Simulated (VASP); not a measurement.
These are PBE GGA with D3 dispersion (Becke-Johnson damping), VASP's PBE PAW potentials (set 64) (plane waves; VASP) values and carry that method's errors.

VASP ran on this input.

KPOINTS:
```
k-points along high-symmetry lines
10
Line-mode
Reciprocal
  0.000000   0.000000   0.000000 ! GAMMA
  0.500000   0.000000   0.000000 ! M

  0.500000   0.000000   0.000000 ! M
  0.333333   0.333333   0.000000 ! K

  0.333333   0.333333   0.000000 ! K
  0.000000   0.000000   0.000000 ! GAMMA

  0.000000   0.000000   0.000000 ! GAMMA
  0.000000   0.000000   0.500000 ! A

  0.000000   0.000000   0.500000 ! A
  0.500000   0.000000   0.500000 ! L

  0.500000   0.000000   0.500000 ! L
  0.333333   0.333333   0.500000 ! H

  0.333333   0.333333   0.500000 ! H
  0.000000   0.000000   0.500000 ! A

  0.500000   0.000000   0.500000 ! L
  0.500000   0.000000   0.000000 ! M

  0.333333   0.333333   0.500000 ! H
  0.333333   0.333333   0.000000 ! K
```

**POSCAR**
```
HfS2
1
    1.8011602880    -3.1197009204    -0.0000000000
    1.8011602880     3.1197009204    -0.0000000000
   -0.0000000000     0.0000000000     5.7629742990
Hf S
1 2
Direct
  1.0000000000   0.0000000000   0.0000000000
  0.3333330000   0.6666670000   0.2519610762
  0.6666670000   0.3333330000   0.7480389238
```

INCAR:
```
ALGO  =  Normal
EDIFF  =  1E-7
ENCUT  =  520
GGA  =  PE
ICHARG  =  11
ISMEAR  =  0
IVDW  =  12
LASPH  =  .True.
LCHARG  =  .False.
LMAXMIX  =  6
LORBIT  =  11
LREAL  =  .False.
LWAVE  =  .False.
NELM  =  100
PREC  =  Accurate
SIGMA  =  0.05
SYSTEM  =  HfS2
```

POTCAR, in this order: Hf_pv S (PBE.64 set). Program: vasp_std. Read from the step before: CHGCAR.

Output of the run:

**OSZICAR**
```
       N       E                     dE             d eps       ncg     rms          rms(c)
DAV:   1     0.908902493741E+02    0.90890E+02   -0.11288E+04  2724   0.130E+03
DAV:   2    -0.168754726602E+02   -0.10777E+03   -0.10580E+03  3582   0.259E+02
DAV:   3    -0.221481899028E+02   -0.52727E+01   -0.51201E+01  3647   0.492E+01
DAV:   4    -0.222256164119E+02   -0.77427E-01   -0.77399E-01  3567   0.680E+00
DAV:   5    -0.222274197394E+02   -0.18033E-02   -0.18030E-02  3862   0.913E-01
DAV:   6    -0.222274674721E+02   -0.47733E-04   -0.47731E-04  3759   0.148E-01
DAV:   7    -0.222274690160E+02   -0.15440E-05   -0.15439E-05  3872   0.217E-02
DAV:   8    -0.222274690807E+02   -0.64698E-07   -0.64678E-07  3275   0.412E-03
   1 F= -.23252856E+02 E0= -.23252856E+02  d E =-.322170E-13
```

OUTCAR:
```
 val. band max:        3.7357813005   @ k =   0.0556   0.0000   0.0000

 cond. band min:       4.6145857580   @ k =   0.5000   0.0000   0.5000



 k-point     1 :       0.0000    0.0000    0.0000
  band No.  band energies     occupation
      1     -27.0973      2.00000
      2     -26.9792      2.00000
      3     -26.9792      2.00000
      4      -9.5946      2.00000
      5      -7.7744      2.00000
      6      -1.3319      2.00000
      7       0.8463      2.00000
      8       0.8463      2.00000
      9       3.5653      2.00000
     10       3.5653      2.00000
     11       3.7350      2.00000
     12       5.6141      0.00000
     13       5.6141      0.00000
     14       6.1724      0.00000
     15       8.9549      0.00000

 k-point     2 :       0.0556    0.0000    0.0000
  band No.  band energies     occupation
      1     -27.0961      2.00000
      2     -26.9856      2.00000
      3     -26.9806      2.00000
      4      -9.5571      2.00000
      5      -7.7809      2.00000
      6      -1.2849      2.00000
      7       0.8005      2.00000
      8       0.8661      2.00000
      9       3.3022      2.00000
     10       3.4625      2.00000
     11       3.7358      2.00000
     12       5.6416      0.00000
     13       5.7336      0.00000
     14       6.2252      0.00000
     15       8.7545      0.00000

 k-point     3 :       0.1111    0.0000    0.0000
  band No.  band energies     occupation
      1     -27.0925      2.00000
      2     -27.0041      2.00000
      3     -26.9848      2.00000
      4      -9.4475      2.00000
      5      -7.7996      2.00000
      6      -1.1468      2.00000
      7       0.6856      2.00000
      8       0.9213      2.00000
      9       2.6850      2.00000
     10       3.2194      2.00000
     11       3.7008      2.00000
     12       5.6021      0.00000
     13       6.0211      0.00000
     14       6.3974      0.00000
     15       8.6249      0.00000

...
```

The density is held fixed in this step, so its total energy and stress have no physical meaning. Unless said otherwise, spin-orbit coupling is left out, though it shifts the bands of the heavy elements here.

The compound is HfS2 in the 1T layered structure. It was relaxed first.
